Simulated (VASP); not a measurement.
# GeH₄: screened Coulomb integrals of an active space by constrained RPA

GeH₄, molecule in box, 5 atoms in the cell.

| Functional | Screened Coulomb integral, mean over all pairs of target states (eV) | Bare Coulomb integral, mean over all pairs (eV) | Time (s) |
|---|---|---|---|
| LDA | 6.66 | 7.97 | 300 |
| PBE | 6.67 | 7.95 | 330 |
| r2SCAN | 6.84 | 8.04 | 950 |
| PBE0 | 6.81 | 7.84 | 318 |
| HSE06 | 6.73 | 7.87 | 366 |

Limits: states of equal energy are mixed arbitrarily, so only means over all pairs are fixed, not single integrals; state 4 reaches far out, so the box's size bears on the integrals with it; the molecule sits in a small periodic box, and no larger one was tried.

## Input of the first row

INCAR.step1:
```
ENCUT    = 420            # plane-wave cutoff, eV
PREC     = Accurate       # precision mode
ISMEAR   = -1             # smearing method
SIGMA    = 0.02           # smearing width, eV
LASPH    = True           # aspherical terms in the spheres
EDIFF    = 1E-7           # SCF threshold, eV
GGA      = CA             # functional
ALGO     = Normal         # electronic algorithm
NELM     = 150            # most SCF steps
LWAVE    = True           # write WAVECAR
LCHARG   = False          # write CHGCAR
```

INCAR.step2, as INCAR.step1 but for:
```
- ALGO = Normal
- NELM = 150
+ ALGO = Exact
+ NELM = 1
+ NBANDS = 129
+ LOPTICS = True
```

INCAR.step3:
```
ENCUT    = 420            # plane-wave cutoff, eV
PREC     = Accurate       # precision mode
ISMEAR   = -1             # smearing method
SIGMA    = 0.02           # smearing width, eV
LASPH    = True           # aspherical terms in the spheres
GGA      = CA             # functional
ALGO     = CRPA           # electronic algorithm
NBANDS   = 132            # bands
ENCUTGW  = 90             # cutoff of the response function
PRECFOCK = Fast         
LOCALIZED_BASIS= BLOCH        
LWAVE    = False          # write WAVECAR
LCHARG   = False          # write CHGCAR
NCRPA_BANDS= 7 8 9 10     
NTARGET_STATES= 7 8 9 10      
```

KPOINTS:
```
k-points
0
Gamma
  1 1 1
```

POSCAR:
```
GeH4
1.0
    7.3900000000      0.0000000000      0.0000000000
    0.0000000000      7.2100000000      0.0000000000
    0.0000000000      0.0000000000      7.2400000000
Ge H
1 4
Direct
    0.5061501900      0.4515326000      0.5301381200
    0.6614952600      0.3466227400      0.6241436400
    0.3385047400      0.4473578300      0.6550276300
    0.4615899900      0.3587170600      0.3449723700
    0.5629431600      0.6533772600      0.4964226500
```

Commands (each step's output is kept before the next begins):
```
cat potpaw_LDA.64/Ge_d_GW/POTCAR potpaw_LDA.64/H_GW/POTCAR > POTCAR
cp INCAR.step1 INCAR
mpirun -np 4 vasp_std > vasp.out
cp INCAR.step2 INCAR
mpirun -np 4 vasp_std > vasp.out
cp INCAR.step3 INCAR
mpirun -np 4 vasp_std > vasp.out
```

Changes of the last row against the first:
```
(all steps)
- GGA = CA
+ GGA = PE
+ LHFCALC = True
+ HFSCREEN = 0.2
- cat potpaw_LDA.64/Ge_d_GW/POTCAR potpaw_LDA.64/H_GW/POTCAR > POTCAR
+ cat potpaw_PBE.64/Ge_d_GW/POTCAR potpaw_PBE.64/H_GW/POTCAR > POTCAR
```

VASP 6.6.1 took 300 s on 4 cores (Intel Xeon Platinum 8488C (Sapphire Rapids)), a shared host.
